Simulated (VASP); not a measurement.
Level of theory: vdW-DF-cx, VASP's PBE PAW potentials (set 64) (plane waves; VASP).

The input files of a VASP run:

INCAR:
```
! general
SYSTEM   = Zn
PREC     = Accurate
ENCUT    = 520
LREAL    = .FALSE.   ! projection in real space or not
LASPH    = .TRUE.   ! aspherical one-centre terms
ICHARG   = 11

! electronic loop
EDIFF    = 1E-7   ! SCF stop (eV)
NELM     = 100
ALGO     = Normal
LMAXMIX  = 4

! smearing
ISMEAR   = 0   ! Gaussian
SIGMA    = 0.05

! functional
GGA      = CX
LUSE_VDW = .TRUE.
AGGAC    = 0.0

! output
LWAVE    = .FALSE.
LCHARG   = .FALSE.
LORBIT   = 11
```

POSCAR:
```
Zn
9.3405710
  0.1422297318  -0.2463491671   0.0000000000
  0.1422297318   0.2463491671   0.0000000000
  0.0000000000   0.0000000000   0.4999999869
Zn
2
Cartesian
  0.1422297318   0.0821165533   0.1249999967
  0.1422297318  -0.0821165533   0.3749999902
```

File KPOINTS:
```
k-points along high-symmetry lines
10
Line-mode
Reciprocal
  0.000000   0.000000   0.000000 ! GAMMA
 -0.000000   0.500000   0.000000 ! M

 -0.000000   0.500000   0.000000 ! M
 -0.333333   0.666667   0.000000 ! K

 -0.333333   0.666667   0.000000 ! K
  0.000000   0.000000   0.000000 ! GAMMA

  0.000000   0.000000   0.000000 ! GAMMA
  0.000000   0.000000   0.500000 ! A

  0.000000   0.000000   0.500000 ! A
 -0.000000   0.500000   0.500000 ! L

 -0.000000   0.500000   0.500000 ! L
 -0.333333   0.666667   0.500000 ! H

 -0.333333   0.666667   0.500000 ! H
  0.000000   0.000000   0.500000 ! A

 -0.000000   0.500000   0.500000 ! L
 -0.000000   0.500000   0.000000 ! M

 -0.333333   0.666667   0.500000 ! H
 -0.333333   0.666667   0.000000 ! K
```

POTCAR, in this order: Zn (PBE.64 set). Program: vasp_std. Read from the step before: CHGCAR.

The run wrote:

File OSZICAR:
```
       N       E                     dE             d eps       ncg     rms          rms(c)
DAV:   1     0.103275054465E+03    0.10328E+03   -0.13050E+04  2904   0.245E+03
DAV:   2     0.741236295889E+01   -0.95863E+02   -0.94135E+02  2960   0.305E+02
DAV:   3     0.466417707197E+01   -0.27482E+01   -0.27420E+01  3544   0.622E+01
DAV:   4     0.465624407607E+01   -0.79330E-02   -0.79324E-02  3512   0.338E+00
DAV:   5     0.465623265199E+01   -0.11424E-04   -0.11424E-04  3416   0.105E-01
DAV:   6     0.465623261654E+01   -0.35454E-07   -0.35536E-07  3520   0.537E-03
   1 F= 0.46562326E+01 E0= 0.46564972E+01  d E =-.529169E-03
```

File OUTCAR:
```
 val. band max:        3.3448780831   @ k =  -0.3333   0.6667   0.2222

 cond. band min:       3.4567239056   @ k =  -0.3333   0.6667   0.1667



 k-point     1 :       0.0000    0.0000    0.0000
  band No.  band energies     occupation
      1      -7.4781      2.00000
      2      -5.3798      2.00000
      3      -4.5931      2.00000
      4      -4.4133      2.00000
      5      -4.4132      2.00000
      6      -4.3405      2.00000
      7      -4.3405      2.00000
      8      -4.0720      2.00000
      9      -4.0720      2.00000
     10      -3.7703      2.00000
     11      -3.7703      2.00000
     12      -0.2247      2.00000
     13       1.0819      2.00000
     14      19.5866      0.00000
     15      20.4780      0.00000
     16      20.4780      0.00000

 k-point     2 :       0.0000    0.0556    0.0000
  band No.  band energies     occupation
      1      -7.3864      2.00000
      2      -5.3418      2.00000
      3      -4.5883      2.00000
      4      -4.4182      2.00000
      5      -4.3910      2.00000
      6      -4.3500      2.00000
      7      -4.3198      2.00000
      8      -4.0909      2.00000
      9      -4.0821      2.00000
     10      -3.8278      2.00000
     11      -3.7678      2.00000
     12      -0.0706      2.00000
     13       1.1301      2.00000
     14      18.7985      0.00000
     15      19.5902      0.00000
     16      19.6815      0.00000

 k-point     3 :       0.0000    0.1111    0.0000
  band No.  band energies     occupation
      1      -7.1147      2.00000
      2      -5.2380      2.00000
      3      -4.5847      2.00000
      4      -4.4242      2.00000
      5      -4.3668      2.00000
      6      -4.3265      2.00000
      7      -4.2600      2.00000
      8      -4.1591      2.00000
      9      -4.1099      2.00000
     10      -3.9575      2.00000
     11      -3.7619      2.00000
     12       0.3613      2.00000
     13       1.2805      2.00000
     14      16.1740      0.00000
...
```

The density is held fixed in this step, so its total energy and stress have no physical meaning.

Zn is a metal. The "val. band max" and "cond. band min" in OUTCAR are only the highest filled and lowest empty levels at the sampled k-points, so the space between them is no band gap.

The crystal is Zn in the hcp structure. It was relaxed first, which changed the volume by -6 %.
